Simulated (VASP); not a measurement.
Calculation: modified Becke-Johnson potential (mBJ), VASP's PBE PAW potentials (set 64) (plane waves; VASP).

The input files of a VASP run:

File POSCAR:
```
Sn
1
    6.2460205748     0.0000000000     0.0000000000
    0.0000000000     4.6675532275     0.0000000000
    0.0000000000     0.0000000000     4.7190101552
Sn
4
Direct
  0.0009621402   0.0000000000   0.0000000000
  0.2490378598   0.0000000000   0.5000000000
  0.5009621402   0.5000000000   0.5000000000
  0.7490378598   0.5000000000   0.0000000000
```

KPOINTS_OPT:
```
k-points along high-symmetry lines
15
Line-mode
Reciprocal
  0.000000   0.000000   0.000000 ! GAMMA
  0.500000   0.500000   0.000000 ! S

  0.000000   0.000000   0.000000 ! GAMMA
  0.000000   0.000000   0.500000 ! Z

  0.000000   0.000000   0.000000 ! GAMMA
  0.500000   0.000000   0.000000 ! X

  0.000000   0.000000   0.000000 ! GAMMA
  0.000000   0.500000   0.000000 ! Y

  0.000000   0.000000   0.000000 ! GAMMA
  0.500000   0.000000   0.500000 ! U

  0.000000   0.000000   0.000000 ! GAMMA
  0.000000   0.500000   0.500000 ! T

  0.500000   0.500000   0.000000 ! S
  0.500000   0.500000   0.500000 ! R

  0.000000   0.000000   0.500000 ! Z
  0.500000   0.500000   0.500000 ! R
```

### KPOINTS
```
kpoints
0
G
4 5 5
0 0 0
```

INCAR:
```
# general
SYSTEM  = Sn
PREC    = Accurate
ENCUT   = 400   # plane-wave cut-off (eV)
LREAL   = F
LASPH   = T

# electronic loop
EDIFF   = 1E-6   # SCF stop (eV)
NELM    = 200
ALGO    = Normal
LMAXMIX = 4   # l cut-off of mixed one-centre charges
LMIXTAU = T

# smearing
ISMEAR  = 0   # Gaussian
SIGMA   = 0.05   # width (eV)

# functional
METAGGA = MBJ

# ions
ISIF    = 0

# output
LWAVE   = F
LCHARG  = F
LORBIT  = 11   # lm-projected
```

POTCAR, in this order: Sn_d (PBE.64 set). Program: vasp_std. Read from the step before: WAVECAR.

What VASP printed:

OUTCAR:
```
 ion  position               nearest neighbor table
   1  0.001  0.000  0.000-   4 2.81   4 2.81   2 2.82   2 2.82
   2  0.249  0.000  0.500-   3 2.81   3 2.81   1 2.82   1 2.82
   3  0.501  0.500  0.500-   2 2.81   2 2.81   4 2.82   4 2.82
   4  0.749  0.500  0.000-   1 2.81   1 2.81   3 2.82   3 2.82
  LATTYP: Found a simple orthorhombic cell.
 ALAT       =     4.6675532275
 B/A-ratio  =     1.0110243901
 C/A-ratio  =     1.3381787567
 Subroutine PRICEL returns following result:
  LATTYP: Found a body centered orthorhombic cell.
 ALAT       =     4.6675532275
 B/A-ratio  =     1.0110243901
 C/A-ratio  =     1.3381787567
 Subroutine GETGRP returns: Found  8 space group operations
The static configuration has the point symmetry C_2v.
 The point group associated with its full space group is D_2h.
The dynamic configuration has the point symmetry C_2v.
 Subroutine INISYM returns: Found  8 space group operations
 Subroutine IBZKPT returns following result:
 Found     27 irreducible k-points:

 Following reciprocal coordinates:
            Coordinates               Weight
  0.000000  0.000000  0.000000      1.000000
  0.250000  0.000000  0.000000      2.000000
  0.500000  0.000000  0.000000      1.000000
  0.000000  0.200000  0.000000      2.000000
  0.250000  0.200000  0.000000      4.000000
  0.500000  0.200000  0.000000      2.000000
  0.000000  0.400000  0.000000      2.000000
  0.250000  0.400000  0.000000      4.000000
  0.500000  0.400000  0.000000      2.000000
  0.000000  0.000000  0.200000      2.000000
  0.250000  0.000000  0.200000      4.000000
  0.500000  0.000000  0.200000      2.000000
  0.000000  0.200000  0.200000      4.000000
  0.250000  0.200000  0.200000      8.000000
  0.500000  0.200000  0.200000      4.000000
  0.000000  0.400000  0.200000      4.000000
...
```

OSZICAR:
```
       N       E                     dE             d eps       ncg     rms          rms(c)
DAV:   1     0.117538269501E+04    0.11754E+04   -0.25654E+00  2417   0.143E+01    0.134E+00
DAV:   2     0.117519977757E+04   -0.18292E+00   -0.15255E+00  1782   0.849E+00    0.192E+00
DAV:   3     0.117526625164E+04    0.66474E-01   -0.10159E-01  2879   0.161E+00    0.194E+00
DAV:   4     0.117527312203E+04    0.68704E-02   -0.11210E-03  2487   0.164E-01    0.193E+00
DAV:   5     0.117620007855E+04    0.92696E+00   -0.78729E-02  2439   0.300E+00    0.431E-01
DAV:   6     0.117657113794E+04    0.37106E+00   -0.56744E-02  1795   0.196E+00    0.699E-01
DAV:   7     0.117648836208E+04   -0.82776E-01   -0.17874E-02  1843   0.878E-01    0.398E-01
DAV:   8     0.117636441580E+04   -0.12395E+00   -0.22817E-02  2098   0.140E+00    0.162E-01
DAV:   9     0.117656234751E+04    0.19793E+00   -0.17702E-02  1878   0.127E+00    0.346E-01
DAV:  10     0.117659753458E+04    0.35187E-01   -0.61150E-04  2304   0.142E-01    0.371E-01
DAV:  11     0.117653684511E+04   -0.60689E-01   -0.57170E-03  2387   0.803E-01    0.952E-02
DAV:  12     0.117649991353E+04   -0.36932E-01   -0.10648E-03  2388   0.350E-01    0.512E-02
DAV:  13     0.117649200747E+04   -0.79061E-02   -0.11728E-04  1871   0.749E-02    0.493E-02
DAV:  14     0.117649851101E+04    0.65035E-02   -0.57590E-05  1994   0.662E-02    0.260E-02
DAV:  15     0.117650577819E+04    0.72672E-02   -0.32511E-05  2397   0.526E-02    0.145E-02
DAV:  16     0.117650390848E+04   -0.18697E-02   -0.33872E-05  1990   0.370E-02    0.745E-03
DAV:  17     0.117650722757E+04    0.33191E-02   -0.17181E-05  2105   0.403E-02    0.810E-03
DAV:  18     0.117650376914E+04   -0.34584E-02   -0.35052E-06  1473   0.224E-02    0.210E-03
DAV:  19     0.117650265340E+04   -0.11157E-02   -0.98150E-07  1182   0.698E-03    0.213E-03
DAV:  20     0.117650238197E+04   -0.27143E-03   -0.38337E-07   938   0.663E-03    0.115E-03
DAV:  21     0.117650272679E+04    0.34481E-03   -0.24710E-07   949   0.361E-03    0.683E-04
DAV:  22     0.117650264190E+04   -0.84892E-04   -0.30781E-08   948   0.171E-03    0.594E-04
DAV:  23     0.117650266550E+04    0.23607E-04   -0.10614E-08   948   0.962E-04    0.590E-04
DAV:  24     0.117650270512E+04    0.39617E-04   -0.53325E-09   932   0.515E-04    0.565E-04
DAV:  25     0.117650266928E+04   -0.35842E-04   -0.29672E-09   924   0.404E-04    0.444E-04
DAV:  26     0.117650253139E+04   -0.13788E-03   -0.12974E-08   924   0.140E-03    0.263E-04
DAV:  27     0.117650248776E+04   -0.43637E-04   -0.36379E-09   924   0.542E-04    0.230E-04
DAV:  28     0.117650250347E+04    0.15712E-04   -0.11429E-09   924   0.304E-04    0.146E-04
DAV:  29     0.117650250571E+04    0.22464E-05   -0.66414E-10   924   0.186E-04    0.988E-05
DAV:  30     0.117650250547E+04   -0.24889E-06   -0.43389E-10   924   0.142E-04
   1 F= 0.11765025E+04 E0= 0.11765025E+04  d E =-.855979E-09
       N       E                     dE             ncg
       N       E                     dE             ncg
       N       E                     dE             ncg
       N       E                     dE             ncg
       N       E                     dE             ncg
```

OUTCAR:
```
------------------------ aborting loop because EDIFF is reached ----------------------------------------
  volume of cell :      137.58
      direct lattice vectors                 reciprocal lattice vectors
     6.246020575  0.000000000  0.000000000     0.160101938  0.000000000  0.000000000
     0.000000000  4.667553228  0.000000000     0.000000000  0.214245013  0.000000000
     0.000000000  0.000000000  4.719010155     0.000000000  0.000000000  0.211908847
 POSITION                                       TOTAL-FORCE (eV/Angst)
 -----------------------------------------------------------------------------------
      0.00601      0.00000      0.00000        -0.049979      0.000000     -0.000000
      1.55550      0.00000      2.35951         0.049979     -0.000000      0.000000
      3.12902      2.33378      2.35951        -0.049979     -0.000000     -0.000000
      4.67851      2.33378      0.00000         0.049979     -0.000000      0.000000
 -----------------------------------------------------------------------------------
    total drift:                                0.000000      0.000000      0.000000
  FREE ENERGIE OF THE ION-ELECTRON SYSTEM (eV)
  ---------------------------------------------------
  free  energy   TOTEN  =      1176.5025054651 eV

  energy  without entropy=     1176.5025054660  energy(sigma->0) =     1176.50250547

     CMBJ =    1.0000

     CMBJA=   -0.0120

     CMBJB=    1.0230

     CMBJE=    0.5000

    CMBJ =    1.1956

 total charge

# of ion       s       p       d       tot
------------------------------------------
    1        1.032   1.243   9.968  12.242
    2        1.032   1.243   9.968  12.242
    3        1.032   1.243   9.968  12.242
    4        1.032   1.243   9.968  12.242
--------------------------------------------------
tot          4.127   4.971  39.870  48.969
```
(Selected blocks of OUTCAR.)

OUTCAR:
```
 val. band max:        5.5045691643   @ k =   0.0000   0.0000   0.0000

 cond. band min:       5.8706117728   @ k =   0.0000   0.0000   0.0000


 Fermi energy:         5.6875116080

 k-point     1 :       0.0000    0.0000    0.0000
  band No.  band energies     occupation
      1     -16.6356      2.00000
      2     -16.6259      2.00000
      3     -16.6094      2.00000
      4     -16.5960      2.00000
      5     -16.5824      2.00000
      6     -16.5087      2.00000
      7     -16.5054      2.00000
      8     -16.4863      2.00000
      9     -16.4839      2.00000
     10     -16.3483      2.00000
     11     -16.3473      2.00000
     12     -16.3200      2.00000
     13     -16.3106      2.00000
     14     -16.2627      2.00000
     15     -16.2509      2.00000
     16     -16.2300      2.00000
     17     -16.2179      2.00000
     18     -16.1958      2.00000
     19     -16.1951      2.00000
     20     -16.1885      2.00000
     21      -4.8984      2.00000
     22      -1.7057      2.00000
     23      -1.6637      2.00000
     24       2.8892      2.00000
     25       2.9882      2.00000
     26       5.2467      2.00000
     27       5.4261      2.00000
     28       5.5046      2.00000
     29       5.8706      0.00000
     30       6.4127      0.00000
     31       6.5534      0.00000
     32       7.6896      0.00000
     33       7.8871      0.00000

 k-point     2 :       0.2500    0.0000    0.0000
  band No.  band energies     occupation
      1     -16.6303      2.00000
      2     -16.6203      2.00000
      3     -16.6047      2.00000
      4     -16.6024      2.00000
      5     -16.5897      2.00000
      6     -16.5450      2.00000
      7     -16.4932      2.00000
      8     -16.4906      2.00000
      9     -16.4122      2.00000
     10     -16.4075      2.00000
     11     -16.3811      2.00000
     12     -16.2888      2.00000
     13     -16.2700      2.00000
     14     -16.2574      2.00000
     15     -16.2521      2.00000
...
```

mBJ is a potential without an energy functional, so only the levels count. Unless said otherwise, spin-orbit coupling is left out, though it shifts the bands of the heavy elements here.

The cell is a hypothetical, strongly distorted form of grey tin (Sn in the diamond structure). In cubic grey tin the first axis would be √2 times as long as each of the other two; here it is clearly shorter than that, so the levels are not those of unstrained grey tin or of a slightly strained film. The band edges printed above come from the k-point mesh alone: with the points along the lines included, the cell has no gap and counts as a metal.
